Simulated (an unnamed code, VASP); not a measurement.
# AgAsS3 in two plane-wave programs, part 2 of 2

One calculation is typed for both programs; each brings its own data sets. How far apart do they land? The cell is taken from a series of runs on this material, whose earlier steps may have relaxed, scaled, displaced or heated it; both programs get it as it stands.

VASP 6.6.1 and the unnamed code.

So far: The structure; VASP: relaxation of cell and atoms, PBEsol.

## Step 3: unnamed code: relaxation of cell and atoms, PBEsol

Level of this step: the unnamed code beside VASP: Kohn-Sham DFT, plane waves, PBEsol (unnamed code).

The unnamed code runs on its PAW soft_1 files.

The same cell, functional, mesh and smearing now go to the unnamed code, which takes its cutoff from its data sets.

Contents of input.yaml:

```yaml
crystal:
  lattice:
    - [4.767, 0.0, 0.0]
    - [0.0, 4.767, 0.0]
    - [0.0, 0.0, 4.767]
  atoms:
    - { symbol: Ag, position: [0.0, 0.0, 0.0] }
    - { symbol: As, position: [0.5, 0.5, 0.5] }
    - { symbol: S, position: [0.0, 0.5, 0.5] }
    - { symbol: S, position: [0.5, 0.0, 0.5] }
    - { symbol: S, position: [0.5, 0.5, 0.0] }
kpoints:
  mp_grid: { grid: [6, 6, 6] }
scf:
  occupations: { method: fermi_dirac, width: 0.05 }
hamiltonian:
  xc: pbesol
  pseudopotentials: { kind: paw, paw: { folder: soft_1 }, xc_functional: pbe }
relax:
  f_tol: 0.015
  max_steps: 70
  cell: {}
output:
  forces: true
  stress: true
```

The run is started by

```console
> dft run input.yaml --threads 4 --pin off --max-ram 8192MiB --backend cpu --events-out ev --progress --plain --runs-dir out
```

Numbers of over 12 decimals in the logs are rounded to 6 here.

What it wrote:

```text
Engine: dft, x86_64-unknown-linux-gnu
Pseudopotentials: kind: paw
Pseudopotential: Ag, paw, valence charge 19, recommended cutoff 420 eV (normal), soft_1/Ag.paw
Pseudopotential: As, paw, valence charge 15, recommended cutoff 420 eV (normal), soft_1/As.paw
Pseudopotential: S, paw, valence charge 6, recommended cutoff 420 eV (normal), soft_1/S.paw
Functional definition: PBEsol
  exchange = pbesol_x
  correlation = pbesol_c
Crystal: 5 atoms, lattice volume = 108.327 Å³
Basis set: ecut = 420 eV, 2103 PW (Γ), exchange–correlation on 64×64×64 points (8 copies of the dense FFT grid, shifted against one another)
Bands: 32, of which v1, the nominal top of the filled ones, is band 26 counted from 1 (25 counted from 0)
Symmetry: 48 space group operations
Space group: Pm-3m (ITA 221), of the structure as read, at distance tolerance 4.8e-5 Å
k-points: 20 of 216
Non-local potential: Ag, projectors of the file, l = 0: 3, l = 1: 2, l = 2: 2, l = 3: 1
Non-local potential: As, projectors of the file, l = 0: 2, l = 1: 2, l = 2: 3, l = 3: 1
Non-local potential: S, projectors of the file, l = 0: 2, l = 1: 2, l = 2: 1
PAW form: soft (Blöchl's): semilocal exchange-correlation on the pseudo side does not see the compensation charge
PAW frozen core: Ag, regenerated for the run's functional, and the local potential with it (the file was generated under x = pbe(κ = 0.804, μ = 0.219515), c = pbe(β = 0.066725))
PAW frozen core: As, regenerated for the run's functional, and the local potential with it (the file was generated under x = pbe(κ = 0.804, μ = 0.219515), c = pbe(β = 0.066725))
PAW frozen core: S, regenerated for the run's functional, and the local potential with it (the file was generated under x = pbe(κ = 0.804, μ = 0.219515), c = pbe(β = 0.066725))
PAW one-centre angular grid: Ag, 590 points (default); XC on 64 Gauss nodes
PAW one-centre angular grid: As, 590 points (default); XC on 64 Gauss nodes
PAW one-centre angular grid: S, 110 points (default); XC on 64 Gauss nodes
Initial density: superposition of atomic densities (chi_scale 0.1, normalization cell, long waves kept (reshape's long-wave potential 0.02 eV rms))
Initial wavefunctions: pseudopotential atomic-orbital guess
Functional: x = pbesol(κ = 0.804, μ = 0.123457), c = pbesol(β = 0.046)
SCF iter   1: F=—  HF=-14987.680275 eV  |F-HF|=—  |Δ(HF+E_count)|=         —  Δρ=3.33e-2  dr2=1.79e0  ethr=3.10e-3  ⟨swp⟩=7.0  Hψ=2883  notcnv=0  defer=1
preconditioner: auto → Resta (q_TF=auto, 2.414 Å⁻¹)  ε∞=6.6  [insulator: Δε(μ)=0.145 eV  Ē_g=8.773 eV  σ=0.050 eV  W_gap=0.50  n_scr=26 (ndim 8)  ℏωp=20.8 eV  f_vac=0.000  D(μ)=3.59/eV (n_scr^D=26)  ε∞_Penn≈6.6]
SCF iter   2: F=—  HF=-14987.256359 eV  |F-HF|=—  |Δ(HF+E_count)|=   4.24e-1  Δρ=1.35e-2  dr2=3.77e-1  ethr=3.10e-3  ⟨swp⟩=2.6  Hψ=1117  notcnv=0  defer=14
preconditioner: auto → Kerker (q_TF=auto, 2.414 Å⁻¹)  [metal: Δε(μ)=0.031 eV  Ē_g=8.532 eV  σ=0.050 eV  W_gap=0.15  n_scr=26 (ndim 8)  ℏωp=20.8 eV  f_vac=0.001  D(μ)=3.48/eV (n_scr^D=26)]
SCF iter   3: F=—  HF=-14987.177455 eV  |F-HF|=—  |Δ(HF+E_count)|=   7.89e-2  Δρ=4.49e-3  dr2=5.16e-2  ethr=7.24e-4  ⟨swp⟩=2.9  Hψ=950  notcnv=0  defer=15
SCF iter   4: F=—  HF=-14987.167946 eV  |F-HF|=—  |Δ(HF+E_count)|=   9.51e-3  Δρ=1.38e-3  dr2=1.80e-3  ethr=9.93e-5  ⟨swp⟩=2.9  Hψ=1050  notcnv=0  defer=15
SCF iter   5: F=—  HF=-14987.167958 eV  |F-HF|=—  |Δ(HF+E_count)|=   1.14e-5  Δρ=3.51e-4  dr2=4.53e-4  ethr=3.46e-6  ⟨swp⟩=2.3  Hψ=1066  notcnv=0  defer=9
SCF iter   6: F=—  HF=-14987.167789 eV  |F-HF|=—  |Δ(HF+E_count)|=   1.68e-4  Δρ=2.19e-4  dr2=9.57e-5  ethr=8.71e-7  ⟨swp⟩=2.0  Hψ=948  notcnv=0  defer=9
SCF iter   7: F=—  HF=-14987.167952 eV  |F-HF|=—  |Δ(HF+E_count)|=   1.62e-4  Δρ=1.04e-4  dr2=1.38e-5  ethr=1.84e-7  ⟨swp⟩=2.2  Hψ=960  notcnv=0  defer=9
SCF iter   8: F=—  HF=-14987.167952 eV  |F-HF|=—  |Δ(HF+E_count)|=   1.45e-7  Δρ=1.54e-5  dr2=3.17e-7  ethr=2.66e-8  ⟨swp⟩=2.0  Hψ=892  notcnv=0  defer=9
SCF iter   9: F=-14987.167952 eV  HF=-14987.167952 eV  |F-HF|=2.02e-9  |Δ(HF+E_count)|=   2.03e-7  Δρ=3.01e-6  dr2=7.59e-9  ethr=1.92e-10  ⟨swp⟩=5.0  Hψ=2442  notcnv=0
SCF 1 converged in 9 iterations: F = -14987.167952 eV  dr2 = 7.59e-9
  greatest PAW one-centre occupation: 1.001 electrons in one spin orbital (limit 2), on the Ag atom at site 0 (counted from 0), in its partial waves of l = 0
relax step   1: F+E_penalty+E_count = -14987.16795172 eV  Δ(F+E_penalty+E_count) = +0.000e0 eV  max|allowed force component| = 3.513e-29 eV/Å  Δτ_max = 0.0000 Å  P = -3.328 GPa  Ω = 108.327 Å³  (9 SCF iters, dr2 threshold 1.00e-7 eV, accepted)
[...]
relax step   2: F+E_penalty+E_count = -14987.23158718 eV  Δ(F+E_penalty+E_count) = -6.364e-2 eV  max|allowed force component| = 1.998e-30 eV/Å  Δτ_max = 0.0000 Å  P = -1.157 GPa  Ω = 103.929 Å³  energy of the carried Pulay correction = +8.760e-4 eV  (6 SCF iters, dr2 threshold 5.00e-7 eV, accepted)
[...]
relax step   3: F+E_penalty+E_count = -14987.23918242 eV  Δ(F+E_penalty+E_count) = -7.595e-3 eV  max|allowed force component| = 1.026e-30 eV/Å  Δτ_max = 0.0000 Å  P = +0.143 GPa  Ω = 101.728 Å³  energy of the carried Pulay correction = +1.328e-3 eV  (6 SCF iters, dr2 threshold 5.00e-7 eV, accepted)
[...]
relax step   4: F+E_penalty+E_count = -14987.23923789 eV  Δ(F+E_penalty+E_count) = -5.547e-5 eV  max|allowed force component| = 1.683e-30 eV/Å  Δτ_max = 0.0000 Å  P = +0.001 GPa  Ω = 101.956 Å³  energy of the carried Pulay correction = +1.281e-3 eV  (6 SCF iters, dr2 threshold 5.14e-8 eV, accepted)
[...]
relax step   5: F+E_penalty+E_count = -14987.23799022 eV  Δ(F+E_penalty+E_count) = +1.248e-3 eV  max|allowed force component| = 1.210e-30 eV/Å  Δτ_max = 0.0000 Å  P = -0.000 GPa  Ω = 101.956 Å³  stress off target by 2.41e-4 GPa  SCF on the basis re-selected at this cell (its energy is not comparable with the rows above)  (7 SCF iters)
basis re-selected at this cell: Δ(F+E_penalty+E_count) = +1.248e-3 eV, ΔP = -0.001 GPa vs the last step (what re-selecting the basis moved, of the pressure what is left beyond the Pulay correction that the steps carried, after the strain that the cell walked since its last selection, with what the two solves' SCF thresholds leave and, on support functions, any second-order correction that the steps lacked; it is no m [...]
SCF converged after 7 iterations
Free energy (F): -14987.237990 eV
Harris-Foulkes:  -14987.237990 eV  (|F-HF|=0.00e0)
Internal energy: -14987.214991 eV  (E = F + TS)
E sigma→0 (E₀):  -14987.226491 eV
Entropy (-TS):   -0.022999 eV (-4.600 meV/atom)
Fermi energy:    7.662972 eV
--- Per-component energies (eV) ---
  E_band       = -638.920560
  E_kinetic    = 878.815690
  E_local      = -5625.873931  (includes V_loc(G=0)·N_el)
  E_nonlocal   = -247.705112
  E_hartree    = 2760.272100
  E_xc         = -487.078099
  E_vxc        = -515.726136  (∫ρ·V_xc dr)
  E_paw        = -7640.122547  (= ΣΔE_a)
  E_vpaw       = -648.975679  (= ΣTr[D̂ρ^β])
  E_aug_tail   = 0.000368  (compensation charges beyond the density's cutoff)
  E_ewald      = -4626.998479
  E_core_change = 1.475018  (= ΣΔE_core)
  E_smearing   = -0.022999  (= −TS)
  E_closure    = -0.000000  (closes the sum)
  Σ components = -14987.237990   (vs F -14987.237990, Δ=0.00e0)
--- Forces (eV/Å), atoms counted from 1 ---
  atom   1  Ag    -0.00000000    -0.00000000     0.00000000
  atom   2  As    -0.00000000    -0.00000000     0.00000000
  atom   3  S      0.00000000     0.00000000     0.00000000
  atom   4  S     -0.00000000    -0.00000000     0.00000000
  atom   5  S     -0.00000000     0.00000000     0.00000000
  max |Σ_I F_I| component: 2.50e-30 eV/Å
--- Stress (GPa, compression-positive) ---
       -0.000241       0.000000      -0.000000
        0.000000      -0.000241       0.000000
       -0.000000       0.000000      -0.000241
  P = ⅓ Tr σ = -0.0002 GPa (-0.002 kbar)
--- Relaxed structure (4 steps of the walk, 4 accepted, 1 SCFs on fresh bases) ---
  F+E_penalty+E_count = -14987.23799022 eV   max|allowed force component| = 1.210e-30 eV/Å   (the final SCF, on the basis selected at the relaxed cell)
  cell:  # Å, volume = 101.9560 Å³
    - [4.671656, 0, 0]
    - [0, 4.671656, 0]
    - [0, 0, 4.671656]
  atoms:
    - { symbol: Ag, position: [0, 0, 0] }
    - { symbol: As, position: [0.5, 0.5, 0.5] }
    - { symbol: S, position: [0, 0.5, 0.5] }
    - { symbol: S, position: [0.5, 0, 0.5] }
    - { symbol: S, position: [0.5, 0.5, 0] }
```

It took 4.2 s on 4 threads of Intel Xeon at 2.60GHz (Ice Lake), shared host; peak memory 0.52 GiB.

## Step 4: Differences

Known differences besides the potentials themselves: the data sets hold 52 valence electrons in the unnamed code (on its PAW soft_1 files) and 34 in VASP; the cutoff is 420 eV in the unnamed code and 600 eV in VASP; the unnamed code makes its cores anew for this functional, VASP keeps those of its PBE data sets; the unnamed code adds a Pulay correction to the stress that steers its cell, VASP none. Total energies have different zeros and are not compared.

The two programs side by side:

| quantity | unnamed code | VASP | difference |
| --- | --- | --- | --- |
| volume (Å³) | 101.96 | 102.15 | -0.19 % |
| edge a after relaxation, in the typed setting (Å) | 4.672 | 4.675 | -0.06 % |

## Step 5: What came out

| Item | Value |
| --- | --- |
| difference in volume (relaxation of cell and atoms, PBEsol) | -0.19 % |

In words: The difference in volume is -0.19 % (relaxation of cell and atoms, PBEsol), within the 1.2 % picked in this series as the mark of a large difference, as far as the stopping tolerances let one tell. The data sets hold unlike numbers of valence electrons (52 in the unnamed code and 34 in VASP), so part of the differences may come from the potentials. Such differences can come from data sets, numerical settings and the points named under the comparisons, not from the functional's error against experiment.

[Lines on the potential files, build, host, timing and source positions are cut from VASP's logs without a mark.]

[Logs are printed without paths, hosts, clocks, repeated set-up lines and the standing remarks that a program may print on its own settings, such as how far it seeks lower states.]

[Hosts, paths, dates, database ids (printed as entryN), source tags and the programs' standing remarks are cut or masked in the printed files.]

[VASP runs that did not converge can be left out without a line of their own.]
